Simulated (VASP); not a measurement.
OSZICAR of a VASP run on SrTe (relaxed from the CsCl type structure, space group Pm-3m):

OSZICAR:
```
       N       E                     dE             d eps       ncg     rms          rms(c)
DAV:   1     0.565303866900E+02    0.56530E+02   -0.61832E+03   480   0.958E+02
DAV:   2    -0.501078550489E+01   -0.61541E+02   -0.58557E+02   564   0.184E+02
DAV:   3    -0.838502952165E+01   -0.33742E+01   -0.33371E+01   676   0.386E+01
DAV:   4    -0.853639386951E+01   -0.15136E+00   -0.15126E+00   676   0.778E+00
DAV:   5    -0.853862690545E+01   -0.22330E-02   -0.22329E-02   680   0.987E-01    0.144E+01
DAV:   6    -0.842553977629E+01    0.11309E+00   -0.17895E-01   604   0.245E+00    0.900E+00
DAV:   7    -0.841095410611E+01    0.14586E-01   -0.21820E-01   672   0.304E+00    0.758E-01
DAV:   8    -0.840764290951E+01    0.33112E-02   -0.33630E-02   588   0.927E-01    0.267E-01
DAV:   9    -0.840776882909E+01   -0.12592E-03   -0.10925E-03   616   0.235E-01    0.118E-01
DAV:  10    -0.840782557387E+01   -0.56745E-04   -0.85325E-05   648   0.589E-02    0.223E-02
DAV:  11    -0.840783119691E+01   -0.56230E-05   -0.11692E-05   628   0.219E-02    0.173E-02
DAV:  12    -0.840783086034E+01    0.33657E-06   -0.91929E-07   612   0.590E-03    0.904E-03
DAV:  13    -0.840783059454E+01    0.26580E-06   -0.83020E-07   676   0.493E-03    0.174E-03
DAV:  14    -0.840783061021E+01   -0.15667E-07   -0.28248E-08   360   0.118E-03
   1 F= -.84078306E+01 E0= -.84078306E+01  d E =0.000000E+00
```

Which electronic solver shows in the log?

It is blocked Davidson (ALGO = Normal, or the opening steps of other solvers). The INCAR had ALGO = Normal.

Can the final energy be trusted as converged?

The run converged. It stopped with EDIFF = 1E-7, NELM = 100 (PBEsol GGA, plane waves, VASP's PBE PAW potentials (set 64)).

The structure was generated: SrTe was put into the CsCl type type (Pm-3m), which need not be its known phase. It was relaxed first, which changed the volume by -20 %.
